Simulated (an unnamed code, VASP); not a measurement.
## GeCl2 in two plane-wave programs

Wanted: the spread between two codes on one cell, functional and k mesh. The cell is generated by rule, not measured, and may not be a known phase. The two relaxations start from unlike cells of this crystal (the structure described is the unnamed code's start), so only their ends are compared.

Program: the unnamed code. Level of theory: plane waves, with VASP 6.6.1 beside it; PBEsol. Results are calculated unless marked as measured.

The structure was built from a prototype and need not be the compound's stable phase.

**1. Starting point**

Symmetry: P2_1/m, No. 11, monoclinic system. The conventional cell has a = 4.589 Å, b = 6.490 Å, c = 4.589 Å, α = 90.00°, β = 90.00°, γ = 90.00°. Nearest to Ge lie 6 Cl at 2.51 to 2.85 Å. Nearest to Cl lie 3 Ge at 2.51 to 2.85 Å. Farther neighbours and most contacts between anions are not listed.

**2. The unnamed code: relaxation of cell and atoms, PBEsol**

The unnamed code runs on its default PAW (the set named soft_2) files.

The relaxed volume is the usual yardstick between codes: in a stiff, nearly cubic crystal its relative difference is about their pressure difference at one cell divided by the bulk modulus.

input.yaml

```yaml
crystal:
  lattice:
    - [0.0, -3.2449479433, -3.2449479433]
    - [0.0, 3.2449479433, -3.2449479433]
    - [6.4898958866, 0.0, 0.0]
  atoms:
    - { symbol: Ge, position: [0.5694792258, 0.5059228232, 0.5] }
    - { symbol: Ge, position: [-0.0694792258, -0.0059228232, 0.0] }
    - { symbol: Cl, position: [-0.0138289845, 0.501178865, 0.75] }
    - { symbol: Cl, position: [0.5138289845, -0.001178865, 0.25] }
    - { symbol: Cl, position: [-0.0138289845, 0.501178865, 0.25] }
    - { symbol: Cl, position: [0.5138289845, -0.001178865, 0.75] }
kpoints:
  mp_grid: { grid: [6, 6, 4] }
hamiltonian:
  xc: pbesol
scf:
  occupations: { method: fixed }
output:
  forces: true
  stress: true
  eigenvalues: true
relax:
  adjacent_minimum: "off"
  f_tol: 0.002
  max_steps: 120
  cell: { stress_tol: 0.03 }
```

Command:

```sh
$ dft run input.yaml --threads 4 --pin off --max-ram 7168MiB --backend cpu --events-out ev --progress --plain --runs-dir out
```

Numbers of over 12 decimals in the logs are rounded to 6 here.

The log of the run:

```text
Engine: dft, aarch64-unknown-linux-gnu
Pseudopotentials: kind: paw
Pseudopotential: Ge, paw, valence charge 14, recommended cutoff 420 eV (normal), Ge.paw
Pseudopotential: Cl, paw, valence charge 7, recommended cutoff 420 eV (normal), Cl.paw
Functional definition: PBEsol
  exchange = pbesol_x
  correlation = pbesol_c
Crystal: 6 atoms, lattice volume = 136.673 Å³
Basis set: ecut = 420 eV, 2701 PW (Γ), exchange–correlation on 64×64×90 points (8 copies of the dense FFT grid, shifted against one another)
Bands: 34, of which v1, the nominal top of the filled ones, is band 28 counted from 1 (27 counted from 0)
Symmetry: 4 space group operations
Space group: P21/m (ITA 11), of the structure as read, at distance tolerance 5.2e-5 Å
k-points: 60 of 144
Non-local potential: Ge, projectors of the file, l = 0: 2, l = 1: 2, l = 2: 3, l = 3: 1
Non-local potential: Cl, projectors of the file, l = 0: 2, l = 1: 2, l = 2: 2
PAW form: soft (Blöchl's): semilocal exchange-correlation on the pseudo side does not see the compensation charge
PAW frozen core: Ge, regenerated for the run's functional, and the local potential with it (the file was generated under x = pbe(κ = 0.804, μ = 0.219515), c = pbe(β = 0.066725))
PAW frozen core: Cl, regenerated for the run's functional, and the local potential with it (the file was generated under x = pbe(κ = 0.804, μ = 0.219515), c = pbe(β = 0.066725))
PAW one-centre angular grid: Ge, 590 points (default); XC on 64 Gauss nodes
PAW one-centre angular grid: Cl, 110 points (default); XC on 64 Gauss nodes
Initial density: superposition of atomic densities (neutral atoms: chi_scale 0, normalization atom), corrected by the library's trained network
Initial wavefunctions: pseudopotential atomic-orbital guess
Functional: x = pbesol(κ = 0.804, μ = 0.123457), c = pbesol(β = 0.046)
SCF iter   1: F=—  HF=-12754.195965 eV  |F-HF|=—  |Δ(HF+E_count)|=         —  Δρ=4.59e-3  dr2=4.38e-2  ethr=1.77e-3  ⟨swp⟩=4.8  Hψ=7035  notcnv=0  defer=211
preconditioner: auto → Resta (q_TF=auto, 2.351 Å⁻¹)  ε∞=3.1  [insulator: Δε(μ)=2.317 eV  Ē_g=16.270 eV  n_scr=28 (ndim 8)  ℏωp=23.8 eV  f_vac=0.083  ε∞_Penn≈3.1]
SCF iter   2: F=—  HF=-12754.181384 eV  |F-HF|=—  |Δ(HF+E_count)|=   1.46e-2  Δρ=1.54e-3  dr2=3.50e-3  ethr=7.81e-5  ⟨swp⟩=2.4  Hψ=3376  notcnv=0  defer=240
SCF iter   3: F=—  HF=-12754.181523 eV  |F-HF|=—  |Δ(HF+E_count)|=   1.39e-4  Δρ=5.50e-4  dr2=2.92e-4  ethr=6.25e-6  ⟨swp⟩=2.0  Hψ=2837  notcnv=0  defer=240
SCF iter   4: F=—  HF=-12754.181831 eV  |F-HF|=—  |Δ(HF+E_count)|=   3.09e-4  Δρ=1.21e-4  dr2=2.42e-5  ethr=5.21e-7  ⟨swp⟩=2.5  Hψ=3629  notcnv=0  defer=229
SCF iter   5: F=—  HF=-12754.181847 eV  |F-HF|=—  |Δ(HF+E_count)|=   1.63e-5  Δρ=4.23e-5  dr2=4.16e-6  ethr=4.33e-8  ⟨swp⟩=2.0  Hψ=3569  notcnv=0  defer=114
SCF iter   6: F=—  HF=-12754.181857 eV  |F-HF|=—  |Δ(HF+E_count)|=   9.47e-6  Δρ=1.99e-5  dr2=8.75e-7  ethr=7.42e-9  ⟨swp⟩=2.0  Hψ=3579  notcnv=0  defer=115
SCF iter   7: F=-12754.181860 eV  HF=-12754.181860 eV  |F-HF|=1.51e-7  |Δ(HF+E_count)|=   2.81e-6  Δρ=5.26e-6  dr2=4.99e-8  ethr=1.79e-10  ⟨swp⟩=8.5  Hψ=10938  notcnv=0
SCF 1 converged in 7 iterations: F = -12754.181860 eV  dr2 = 4.99e-8
  greatest PAW one-centre occupation: 0.999 electrons in one spin orbital (limit 2), on the Ge atom at site 1 (counted from 0), in its partial waves of l = 2
relax step   1: F+E_penalty+E_count = -12754.18185993 eV  Δ(F+E_penalty+E_count) = +0.000e0 eV  max|allowed force component| = 1.222e-1 eV/Å  Δτ_max = 0.0000 Å  P = +1.956 GPa  Ω = 136.673 Å³  (7 SCF iters, dr2 threshold 1.00e-7 eV, accepted)
[...]
relax step  17: F+E_penalty+E_count = -12754.39065064 eV  Δ(F+E_penalty+E_count) = -7.144e-5 eV  max|allowed force component| = 6.838e-3 eV/Å  Δτ_max = 0.0053 Å  P = +0.019 GPa  Ω = 162.188 Å³  energy of the carried Pulay correction = -5.044e-4 eV  (6 SCF iters, dr2 threshold 5.83e-9 eV, accepted)
[...]
relax step  18: F+E_penalty+E_count = -12754.39071312 eV  Δ(F+E_penalty+E_count) = -6.247e-5 eV  max|allowed force component| = 5.463e-4 eV/Å  Δτ_max = 0.0042 Å  P = -0.002 GPa  Ω = 162.137 Å³  energy of the carried Pulay correction = -4.994e-4 eV  (5 SCF iters, dr2 threshold 4.08e-9 eV, accepted)
[...]
relax step  19: F+E_penalty+E_count = -12754.39163801 eV  Δ(F+E_penalty+E_count) = -9.249e-4 eV  max|allowed force component| = 7.961e-4 eV/Å  Δτ_max = 0.0000 Å  P = +0.004 GPa  Ω = 162.137 Å³  stress off target by 2.36e-2 GPa  SCF on the basis re-selected at this cell (its energy is not comparable with the rows above)  (9 SCF iters)
basis re-selected at this cell: Δ(F+E_penalty+E_count) = -9.249e-4 eV, ΔP = +0.006 GPa vs the last step (what re-selecting the basis moved, of the pressure what is left beyond the Pulay correction that the steps carried, after the strain that the cell walked since its last selection, with what the two solves' SCF thresholds leave and, on support functions, any second-order correction that the steps lacked; it is no measure of the basis error at this ecutwfc). The dense FFT grid was sized anew with the basis: this SCF ran on 40×30×45 points, the steps before it on 36×32×45, so part of this shift can come from that change (see relax.cell in the input reference). [rest of the remark cut]
SCF converged after 9 iterations
Free energy (F): -12754.391638 eV
Harris-Foulkes:  -12754.391638 eV  (|F-HF|=5.46e-12)
Internal energy: -12754.391638 eV  (E = F + TS)
E sigma→0 (E₀):  -12754.391638 eV
Fermi energy:    2.536780 eV
--- Per-component energies (eV) ---
  E_band       = -522.012273
  E_kinetic    = 857.865506
  E_local      = -6916.651203  (includes V_loc(G=0)·N_el)
  E_nonlocal   = 943.180741
  E_hartree    = 2895.649408
  E_xc         = -570.695755
  E_vxc        = -610.120378  (∫ρ·V_xc dr)
  E_paw        = -6510.064109  (= ΣΔE_a)
  E_vpaw       = -587.586684  (= ΣTr[D̂ρ^β])
  E_aug_tail   = 0.000968  (compensation charges beyond the density's cutoff)
  E_ewald      = -3455.826795
  E_core_change = 2.149601  (= ΣΔE_core)
  E_smearing   = -0.000000  (= −TS)
  E_closure    = 0.000000  (closes the sum)
  Σ components = -12754.391638   (vs F -12754.391638, Δ=0.00e0)
--- Forces (eV/Å), atoms counted from 1 ---
  atom   1  Ge     0.00000000    -0.00016587    -0.00079606
  atom   2  Ge     0.00000000     0.00016587     0.00079606
  atom   3  Cl    -0.00030754    -0.00001050    -0.00016964
  atom   4  Cl    -0.00030754     0.00001050     0.00016964
  atom   5  Cl     0.00030754    -0.00001050    -0.00016964
  atom   6  Cl     0.00030754     0.00001050     0.00016964
  max |Σ_I F_I| component: 1.08e-19 eV/Å
--- Stress (GPa, compression-positive) ---
       -0.007632      -0.000000       0.000000
       -0.000000       0.008749       0.013591
        0.000000       0.013591       0.011126
  P = ⅓ Tr σ = 0.0041 GPa (0.041 kbar)
--- Band table (eV; the first three rows and the last of 60) ---
  k-point 0: bands = [... 24 lower, 1.4388, 1.8090, 1.8220, 1.8525, 5.2279, 5.5917, 6.5175, 6.6982, ... 2 higher]
  k-point 1: bands = [... 24 lower, 1.3604, 1.4095, 1.7888, 2.0789, 5.5992, 6.0057, 6.2985, 6.4791, ... 2 higher]
  k-point 2: bands = [... 24 lower, 1.3041, 1.3041, 2.0592, 2.0592, 6.1599, 6.1599, 6.3854, 6.3854, ... 2 higher]
  k-point 59: bands = [... 24 lower, 1.4150, 1.4150, 2.3045, 2.3045, 6.2979, 6.2979, 7.4191, 7.4191, ... 2 higher]
--- Relaxed structure (17 steps of the walk, 16 accepted, 2 SCFs on fresh bases) ---
  F+E_penalty+E_count = -12754.39163801 eV   max|allowed force component| = 7.961e-4 eV/Å   (the final SCF, on the basis selected at the relaxed cell)
  cell:  # Å, volume = 162.1374 Å³
    - [0.0, -3.970153, -3.968264]
    - [0.0, 3.079691, -3.077803]
    - [6.633998, 0.0, 0.0]
  atoms:
    - { symbol: Ge, position: [0.659738, 0.499526, 0.5] }
    - { symbol: Ge, position: [-0.159738, 0.000473636, 0] }
    - { symbol: Cl, position: [-0.018721, 0.499931, 0.745390] }
    - { symbol: Cl, position: [0.518721, 6.908295382396235e-5, 0.245390] }
    - { symbol: Cl, position: [-0.018721, 0.499931, 0.254610] }
    - { symbol: Cl, position: [0.518721, 6.908295382396235e-5, 0.754610] }
```

The job ended after 76 s (4 threads of Arm Neoverse V2, shared host; peak memory 0.62 GiB).

**3. VASP: relaxation of cell and atoms, PBEsol**

Its own start cell and the same functional and mesh now go to VASP, with its own data sets.

Lines of VASP's logs that name or quote its potential files are left out.

INCAR

```
SYSTEM = GeCl2
PREC = Accurate
ENCUT = 500
EDIFF = 1E-07
NELM = 120
ISMEAR = 0
SIGMA = 0.01
LREAL = .FALSE.
ALGO = Normal
GGA = PS
NBANDS = 34
LORBIT = 11
LWAVE = .FALSE.
LCHARG = .FALSE.
ISIF = 3
IBRION = 2
NSW = 80
EDIFFG = -0.005
LASPH = .TRUE.
GGA_COMPAT = .FALSE.
NELMIN = 4
EFERMI = MIDGAP
KPAR = 2
```

POSCAR

```
GeCl2
1.0
    0.0000000000     -3.8774922504     -3.8776849616
    0.0000000000      3.0996298447     -3.1114322989
    6.6111877107      0.0000000000      0.0000000000
Ge Cl
2 4
Direct
    0.6549584686      0.5021739941      0.5000000000
    0.8450415314      0.9978260059      0.0000000000
    0.9843027046      0.5004724889      0.7455969835
    0.5156972954      0.9995275111      0.2455969835
    0.9843027046      0.5004724889      0.2544030165
    0.5156972954      0.9995275111      0.7544030165
```

KPOINTS

```
Automatic mesh
0
Gamma
6 6 4
0 0 0
```

PAW data sets: Ge_d and Cl (PBE family, release 64).

Command:

```sh
$ mpirun -np 2 vasp_std
```

The log of the run:

```text
[banner, memory and clock lines left out]
running    2 mpi-ranks, on    1 nodes
 distrk:  each k-point on    1 cores,    2 groups
 distr:  one band on    1 cores,    1 groups

 POSCAR found type information on POSCAR GeCl
 POSCAR found :  2 types and       6 ions
|                                                                             |
|               ----> ADVICE to this user running VASP <----                  |
|                                                                             |
|     You enforced a specific xc type in the INCAR file but a different       |
|     [... a line on the potential file left out ...]
|     I HOPE YOU KNOW WHAT YOU ARE DOING!                                     |
|                                                                             |

 LDA part: xc-table for (Slater+PW92), standard interpolation
 POSCAR, INCAR and KPOINTS ok, starting setup
 FFT: planning ... GRIDC
 FFT: planning ... GRID_SOFT
 FFT: planning ... GRID
 WAVECAR not read
 entering main loop
       N       E                     dE             d eps       ncg     rms          rms(c)
DAV:   1     0.590166438871E+03    0.59017E+03   -0.25770E+04  5188   0.281E+03
DAV:   2     0.899048731985E+02   -0.50026E+03   -0.48646E+03  4400   0.769E+02
DAV:   3    -0.158854735357E+02   -0.10579E+03   -0.10302E+03  5068   0.198E+02
DAV:   4    -0.225396038130E+02   -0.66541E+01   -0.66112E+01  4590   0.602E+01
DAV:   5    -0.227585528745E+02   -0.21895E+00   -0.21847E+00  5146   0.109E+01    0.888E+00
DAV:   6    -0.220332194523E+02    0.72533E+00   -0.13212E+00  5662   0.865E+00    0.561E+00
DAV:   7    -0.220050703227E+02    0.28149E-01   -0.40259E-01  5162   0.319E+00    0.212E+00
DAV:   8    -0.220070476035E+02   -0.19773E-02   -0.58441E-02  5196   0.209E+00    0.222E-01
DAV:   9    -0.220069856322E+02    0.61971E-04   -0.58708E-03  5584   0.689E-01    0.115E-01
DAV:  10    -0.220072944235E+02   -0.30879E-03   -0.74401E-04  5110   0.141E-01    0.626E-02
DAV:  11    -0.220074551402E+02   -0.16072E-03   -0.17318E-04  4964   0.705E-02    0.197E-02
DAV:  12    -0.220074665060E+02   -0.11366E-04   -0.22001E-05  5392   0.246E-02    0.866E-03
DAV:  13    -0.220074741888E+02   -0.76828E-05   -0.95886E-06  4232   0.181E-02    0.332E-03
DAV:  14    -0.220074744757E+02   -0.28697E-06   -0.12593E-06  4494   0.549E-03    0.150E-03
DAV:  15    -0.220074745956E+02   -0.11986E-06   -0.26682E-07  3354   0.233E-03    0.764E-04
DAV:  16    -0.220074745894E+02    0.62219E-08   -0.24657E-08  2950   0.878E-04
   1 F= -.22007475E+02 E0= -.22007475E+02  d E =-.220075E+02
[...]
2 F= -.22007505E+02 E0= -.22007505E+02  d E =-.308972E-04
[...]
3 F= -.22007521E+02 E0= -.22007521E+02  d E =-.459149E-04
[...]
4 F= -.22007540E+02 E0= -.22007540E+02  d E =-.192624E-04
[...]
5 F= -.22007574E+02 E0= -.22007574E+02  d E =-.534909E-04
[...]
6 F= -.22007578E+02 E0= -.22007578E+02  d E =-.576901E-04
[...]
7 F= -.22007617E+02 E0= -.22007617E+02  d E =-.387015E-04
 ZBRENT: can't locate minimum, use default step
 trial-energy change:   -0.000039  1 .order   -0.000038   -0.000041   -0.000036
 step:   3.3429(harm=  6.8402)  dis= 0.00218  next Energy=   -22.007745 (dE=-0.167E-03)
 bond charge predicted
       N       E                     dE             d eps       ncg     rms          rms(c)
DAV:   1    -0.220092582325E+02   -0.16413E-02   -0.85683E-02  5100   0.183E+00    0.237E-01
DAV:   2    -0.220082300182E+02    0.10282E-02   -0.26856E-03  5362   0.463E-01    0.137E-01
DAV:   3    -0.220076993226E+02    0.53070E-03   -0.87704E-04  4902   0.226E-01    0.408E-02
DAV:   4    -0.220077006135E+02   -0.12908E-05   -0.22930E-04  4404   0.105E-01    0.166E-02
DAV:   5    -0.220076998642E+02    0.74927E-06   -0.13320E-05  5206   0.271E-02    0.858E-03
DAV:   6    -0.220076999417E+02   -0.77492E-07   -0.23107E-06  5176   0.971E-03    0.291E-03
DAV:   7    -0.220076999303E+02    0.11345E-07   -0.12026E-07  2898   0.284E-03
   8 F= -.22007700E+02 E0= -.22007700E+02  d E =-.121736E-03
 curvature:  -5.35 expect dE=-0.131E-03 dE for cont linesearch -0.271E-04
 trial: gam= 0.12305 g(F)=  0.438E-05 g(S)=  0.202E-04 ort = 0.242E-04 (trialstep = 0.134E+01)
 search vector abs. value=  0.323E-04
 reached required accuracy - stopping structural energy minimisation
```

[end of part 1 of 2]

[Lines on the potential files, build, host, timing and source positions are cut from VASP's logs without a mark.]

[Logs are printed without paths, hosts, clocks, repeated set-up lines and the standing remarks that a program may print on its own settings, such as how far it seeks lower states.]

[Hosts, paths, dates, database ids (printed as entryN), source tags and the programs' standing remarks are cut or masked in the printed files.]

[VASP runs that did not converge can be left out without a line of their own.]
